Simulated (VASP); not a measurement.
OSZICAR of a VASP run on NbTe2 (space group P-3m1):

**OSZICAR**
```
       N       E                     dE             d eps       ncg     rms          rms(c)
DAV:   1     0.134589926347E+03    0.13459E+03   -0.88594E+03  1552   0.923E+02
DAV:   2    -0.813215862773E+01   -0.14272E+03   -0.13856E+03  1728   0.299E+02
DAV:   3    -0.193321773660E+02   -0.11200E+02   -0.10923E+02  1936   0.710E+01
DAV:   4    -0.204377051546E+02   -0.11055E+01   -0.10994E+01  2160   0.214E+01
DAV:   5    -0.204624101749E+02   -0.24705E-01   -0.24671E-01  1824   0.269E+00    0.108E+01
DAV:   6    -0.198363209092E+02    0.62609E+00   -0.51621E+00  1928   0.167E+01    0.704E+00
DAV:   7    -0.195745908487E+02    0.26173E+00   -0.14661E+00  1968   0.827E+00    0.301E+00
DAV:   8    -0.195409289912E+02    0.33662E-01   -0.13796E-01  1680   0.279E+00    0.176E+00
DAV:   9    -0.195368892254E+02    0.40398E-02   -0.28194E-02  2032   0.114E+00    0.722E-01
DAV:  10    -0.195366806194E+02    0.20861E-03   -0.16934E-03  1832   0.304E-01    0.404E-01
DAV:  11    -0.195365594828E+02    0.12114E-03   -0.12119E-03  1824   0.344E-01    0.147E-01
DAV:  12    -0.195365632345E+02   -0.37518E-05   -0.84090E-05  1888   0.708E-02    0.612E-02
DAV:  13    -0.195365588032E+02    0.44313E-05   -0.24321E-05  1872   0.396E-02    0.331E-02
DAV:  14    -0.195365613096E+02   -0.25064E-05   -0.95062E-06  1560   0.197E-02    0.508E-03
DAV:  15    -0.195365611590E+02    0.15063E-06   -0.19116E-06  1368   0.124E-02
   1 F= -.19536561E+02 E0= -.19534586E+02  d E =-.395044E-02  mag=    -0.0000    -0.0000     0.0000
```

**Question.** Which electronic solver shows in the log?

**Answer.** It is blocked Davidson (ALGO = Normal, or the opening steps of other solvers). The INCAR had ALGO = Normal.

**Question.** How was spin treated?

**Answer.** With non-collinear spinors: mag has three components.

**Question.** Can the final energy be trusted as converged?

**Answer.** The calculation finished and met its thresholds. It stopped with EDIFF = 1E-6, NELM = 100 (PBEsol GGA with spin-orbit coupling, plane waves, VASP's PBE PAW potentials (set 64)).

The structure comes from a computed database's NbTe2 entry (P-3m1); how it stands against other phases isn't given here. The cell was not relaxed at this level. The run is one of a series of settings (GGA_COMPAT = .FALSE., LNONCOLLINEAR = .TRUE., LSORBIT = .TRUE., MAGMOM = 0.0 0.0 0.0 0.0 0.0 0.0 0.0 0.0 0.0, program vasp_ncl against the base run), some of them coarse on purpose.
